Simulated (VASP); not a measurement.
OSZICAR of a VASP run on GeTe (space group R3m):

OSZICAR:
```
       N       E                     dE             d eps       ncg     rms          rms(c)
DAV:   1     0.885135018019E+02    0.88514E+02   -0.78376E+03   568   0.192E+03
DAV:   2     0.238773372977E+00   -0.88275E+02   -0.86851E+02   580   0.366E+02
DAV:   3    -0.898850420104E+01   -0.92273E+01   -0.92103E+01   658   0.950E+01
DAV:   4    -0.919252345926E+01   -0.20402E+00   -0.20398E+00   604   0.146E+01
DAV:   5    -0.919793744096E+01   -0.54140E-02   -0.54139E-02   680   0.249E+00    0.577E+00
DAV:   6    -0.918048705187E+01    0.17450E-01   -0.12821E-02   704   0.112E+00    0.352E+00
DAV:   7    -0.917248076419E+01    0.80063E-02   -0.12888E-02   592   0.917E-01    0.119E-01
DAV:   8    -0.917238954698E+01    0.91217E-04   -0.10505E-03   658   0.385E-01    0.790E-02
DAV:   9    -0.917239116377E+01   -0.16168E-05   -0.69272E-05   592   0.560E-02    0.320E-02
DAV:  10    -0.917239078465E+01    0.37912E-06   -0.11474E-05   628   0.244E-02    0.134E-02
DAV:  11    -0.917239114826E+01   -0.36361E-06   -0.89538E-07   344   0.799E-03
   1 F= -.91723911E+01 E0= -.91723911E+01  d E =-.151057E-14
```

### Question
Which electronic solver shows in the log?

### Answer
It is blocked Davidson (ALGO = Normal, or the opening steps of other solvers). The INCAR had ALGO = Normal.

### Question
Can the final energy be trusted as converged?

### Answer
Self-consistency was reached. It stopped with EDIFF = 1E-6, NELM = 100 (LDA (Ceperley-Alder, Perdew-Zunger), plane waves, VASP's LDA PAW potentials (set 64)).

The structure comes from a computed database's GeTe entry; how it stands against other phases isn't given here. The cell was not relaxed at this level.
